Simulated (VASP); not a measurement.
Calculation: r2SCAN meta-GGA, VASP's PBE PAW potentials (set 64) (plane waves; VASP).

The input files of a VASP run:

File KPOINTS:
```
K-points
0
gamma
  13 13 11
0 0 0
```

**INCAR**
```
ISIF = 3   ! ions, shape and volume
IBRION = 2
LCHARG = .FALSE.
LMAXMIX = 4
ALGO = Normal   ! blocked Davidson
PREC = Accurate
EDIFF = 1E-6
NELM = 100   ! most electronic steps
SYSTEM = NbN
LREAL = .FALSE.   ! projection in real space or not
LASPH = .TRUE.   ! aspherical one-centre terms
EDIFFG = -0.01
ISMEAR = 1   ! Methfessel-Paxton
SIGMA = 0.1   ! width (eV)
METAGGA = R2SCAN
LWAVE = .FALSE.
LMIXTAU = .TRUE.
NSW = 60
ENCUT = 520
```

File POSCAR:
```
NbN
1
    2.9531270601     0.0000000000     0.0000000000
   -1.4765635300     2.5574832495    -0.0000000000
   -0.0000000000     0.0000000000     2.8759096631
Nb N
1 1
Direct
  0.6666670000   0.3333330000   0.5000000000
  0.3333330000   0.6666670000   0.0000000000
```

POTCAR, in this order: Nb_sv N (PBE.64 set). Program: vasp_std.

Q: Predict the energy per atom (σ→0), band gap (on the k-mesh).

A: 
```yaml
energy per atom (σ→0): -18.355 eV/atom
band gap (on the k-mesh): none (metal, semimetal or under 0.01 eV)
```

OSZICAR:
```
...
DAV:  15    -0.367105469611E+02   -0.26388E-05   -0.12901E-06  3067   0.113E-02    0.492E-02
DAV:  16    -0.367105700800E+02   -0.23119E-04   -0.66513E-05  5724   0.893E-02    0.190E-02
DAV:  17    -0.367105595969E+02    0.10483E-04   -0.76980E-06  3695   0.347E-02    0.572E-03
DAV:  18    -0.367105663934E+02   -0.67965E-05   -0.10156E-06  1793   0.129E-02    0.466E-03
DAV:  19    -0.367105577438E+02    0.86496E-05   -0.63377E-07  1693   0.112E-02    0.294E-03
DAV:  20    -0.367105613835E+02   -0.36397E-05   -0.10332E-06  1708   0.120E-02    0.197E-03
DAV:  21    -0.367105612146E+02    0.16890E-06   -0.15449E-07  1678   0.644E-03
   1 F= -.36710561E+02 E0= -.36710431E+02  d E =-.367106E+02
```

The structure comes from a computed database's NbN entry (P-6m2); how it stands against other phases isn't given here. It was relaxed first. The start is the result of an earlier pass.
